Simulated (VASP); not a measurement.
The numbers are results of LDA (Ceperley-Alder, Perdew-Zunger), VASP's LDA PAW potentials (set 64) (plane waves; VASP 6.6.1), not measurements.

VASP ran on this input.

**KPOINTS**
```
Automatic mesh
0
Gamma
7 7 7
0 0 0
```

**POSCAR**
```
CoSi
1.0
  4.3252820472   0.0000000000   0.0000000000
  0.0000000000   4.3252820472   0.0000000000
  0.0000000000   0.0000000000   4.3252820472
Co Si
4 4
Direct
  0.8537053471   0.6462946529   0.3537053471
  0.3537053471   0.8537053471   0.6462946529
  0.1462946529   0.1462946529   0.1462946529
  0.6462946529   0.3537053471   0.8537053471
  0.1565923458   0.3434076542   0.6565923458
  0.6565923458   0.1565923458   0.3434076542
  0.8434076542   0.8434076542   0.8434076542
  0.3434076542   0.6565923458   0.1565923458
```

**INCAR**
```
ALGO=Normal
EDIFF=1E-6
EDIFFG=-0.02
ENCUT=500
IBRION=2
ISIF=3
ISMEAR=1
LASPH=.True.
LCHARG=.False.
LMAXMIX=4
LREAL=.False.
LWAVE=.False.
NELM=100
NSW=40
PREC=Accurate
PSTRESS=50
SIGMA=0.1
SYSTEM=CoSi
```

POTCAR, in this order: Co Si (LDA.64 set). Program: vasp_std.

Q: What does the run give for the energy per atom (σ→0), pressure, band gap (on the k-mesh)?

A: 
```json
{
 "energy per atom (σ→0)": "-7.827 eV/atom",
 "band gap (on the k-mesh)": "none (metal, semimetal or under 0.01 eV)",
 "pressure": "5.07 GPa"
}
```

OSZICAR:
```
...
DAV:   9    -0.626233769373E+02    0.96375E-01   -0.35267E-01  2378   0.677E+00    0.120E+00
DAV:  10    -0.626184725606E+02    0.49044E-02   -0.17768E-02  1895   0.968E-01    0.495E-01
DAV:  11    -0.626161402265E+02    0.23323E-02   -0.74615E-03  2522   0.870E-01    0.872E-02
DAV:  12    -0.626161209286E+02    0.19298E-04   -0.35415E-04  2334   0.195E-01    0.446E-02
DAV:  13    -0.626161208499E+02    0.78689E-07   -0.77156E-05  2392   0.577E-02    0.226E-02
DAV:  14    -0.626161167672E+02    0.40827E-05   -0.23343E-05  2371   0.463E-02    0.457E-03
DAV:  15    -0.626161167585E+02    0.87498E-08   -0.60156E-07  1157   0.860E-03
   1 F= -.60090876E+02 E0= -.60090940E+02  d E =-.600909E+02
```

The compound is CoSi in the B20 structure. It was relaxed first under an external pressure of 5 GPa. With PSTRESS set, F and E0 in the last OSZICAR line are enthalpies, which include the pressure–volume term; the energy per atom above leaves it out. The run is not spin-polarised, so no magnetic state was tried.
